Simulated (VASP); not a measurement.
Computed with RPBE GGA, VASP's PBE PAW potentials (set 64) (plane waves; VASP). For the first row: Numerical set-up: 520 eV cut-off, 6×6×3 Γ-centred mesh, Gaussian smearing of 0.050 eV, potentials Mg Sb.

```csv
system,energy (eV/atom)
Mg3Sb2 (a-la2o3),-2.6791
Mg atom,-0.0029
Sb atom,-1.5254
```

Atoms are spin-polarised in a large box without symmetry, with the spin fixed by Hund's rule, and may not be in the lowest state of each functional; no zero-point energy is added.  Spin-orbit coupling is left out, which shifts such energies by up to tenths of an eV for the heavy elements here.

What is the cohesive energy per atom of Mg3Sb2?

The references average (3×(-0.0029) + 2×(-1.5254))/5 = -0.6119 eV, so the cohesive energy is -0.6119 − (-2.6791) = 2.067 eV/atom.
